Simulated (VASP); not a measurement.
A 63-atom supercell of MgO (rock salt) holds Mg vacancy in charge state -2. It is relaxed twice, with the total moment held at 0 and at 2 μB. All values below come from HSE06 screened hybrid, VASP's PBE PAW potentials (set 64) (plane waves; VASP 6.6.1). Settings: PREC = Normal, LREAL = Auto, ISYM = 0, NELECT = 256.0, EDIFF = 1E-5, 400 eV cut-off, 1×1×1 Γ-centred mesh, Gaussian smearing of 0.050 eV, potentials Mg O.

The cell is charged, with a uniform compensating background. The supercell is sampled at Γ alone, which is coarse: total energies, pressure and levels can be off, energies of defects by several tenths of an eV.

**Question.** Which spin state lies lower, and by how much?

**Answer.** The state with 0 μB lies lower, by 5.74 eV. In charge state -2 the vacancy's oxygen levels are all full, so 2 μB takes an electron lifted across the gap into the conduction band.

The cell is a supercell with a defect, built from MgO (rock salt). The cell's shape and the atoms' positions in each spin state come from PBE relaxations; the HSE06 energies are single points on them.
